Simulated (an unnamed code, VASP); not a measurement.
Two plane-wave programs on CaMg2O3

File INCAR:

```
SYSTEM = CaMg2O3
PREC = Accurate
ENCUT = 600
EDIFF = 1E-6
ISMEAR = 0
SIGMA = 0.1
LREAL = .False.
LASPH = .True.
NELM = 80
ALGO = Normal
ISIF = 3
LWAVE = .False.
LCHARG = .False.
GGA = PE
IBRION = 2
NSW = 90
EDIFFG = -0.04
```

KPOINTS

```
Automatic mesh
0
Gamma
  6 6 6
  0 0 0
```

Contents of POSCAR:

```
CaMg2O3
1.0
    5.5276242200      0.0000000000      0.0000000000
   -2.7638121100      4.7870630000      0.0000000000
    0.0000000000      0.0000000000      3.1902606700
Ca Mg O
1 2 3
Direct
    0.0000000000      0.0000000000      0.5000000000
    0.3333333300      0.6666666700      0.5000000000
    0.6666666700      0.3333333300      0.5000000000
    0.5000000000      0.5000000000      0.0000000000
    0.5000000000      0.0000000000      0.0000000000
    0.0000000000      0.5000000000      0.0000000000
```

Input for the unnamed code:

```yaml
crystal:
  lattice:
    - [5.52762422, 0.0, 0.0]
    - [-2.76381211, 4.787063, 0.0]
    - [0.0, 0.0, 3.19026067]
  atoms:
    - { symbol: Ca, position: [0.0, 0.0, 0.5] }
    - { symbol: Mg, position: [0.33333333, 0.66666667, 0.5] }
    - { symbol: Mg, position: [0.66666667, 0.33333333, 0.5] }
    - { symbol: O, position: [0.5, 0.5, 0.0] }
    - { symbol: O, position: [0.5, 0.0, 0.0] }
    - { symbol: O, position: [0.0, 0.5, 0.0] }
basis:
  ecutwfc: 420
kpoints:
  mp_grid: { grid: [6, 6, 6] }
hamiltonian:
  xc: pbe
scf:
  occupations: { method: gaussian, width: 0.1 }
  lower_state_search: "off"
output:
  forces: true
  stress: true
  eigenvalues: true
relax:
  adjacent_minimum: "off"
  f_tol: 0.04
  max_steps: 70
  cell: { stress_tol: 0.4 }
```

Change from the starting cell: species swapped into the LuB2Rh3 type (P6/mmm, No. 191).

Alike in both runs: task relaxation of cell and atoms; functional PBE; k mesh 6 × 6 × 6; occupations gaussian, width 0.1 eV; no spin polarisation.

|  | VASP | unnamed code |
| --- | --- | --- |
| version | VASP 6.6.1 | unnamed code |
| potentials or method | VASP PAW PBE potentials, release 64 (Ca_sv, Mg, O) | scalar-relativistic, plane waves, PAW |
| plane-wave cutoff (eV) | 600 | 420 |
| valence electrons in the cell | 32 | 48 |

```tsv
	VASP	unnamed code	unnamed code less VASP
gap on the k mesh at the Fermi level, each at its own relaxed structure (eV)	none	none	-
relaxed volume (Å³/atom)	11.73	11.80	+0.071
relaxed cell length with the largest relative difference (Å)	2.796	2.804	+0.0082
energy change over the relaxation (meV/atom)	-234	-226	+8.1
```

A gap of «none» marks a metal or a gap that the smearing closes. The two sets of potentials don't hold the same shells in valence.

Caveats: the volume moved by over 15 % (VASP).

Time and hardware:

|  | unnamed code | VASP |
| --- | --- | --- |
| wall time | 62 s | not given |
| run on | 1 thread | 1 core |
| processor | Arm Neoverse N1 | Intel Xeon Platinum 8488C (Sapphire Rapids) |
| launch command | `dft run input.yaml --threads 1 --pin off --max-ram 2560MiB --backend cpu --events-out ev --progress --plain --runs-dir out` | `mpirun -np 1 vasp_std > vasp.out` |

Each time is that of a single run on a host shared with other jobs, which can slow it. The unnamed code's time covers its whole relaxation, of 8 steps. The unnamed code was a development build. These times show the scale of the cost.
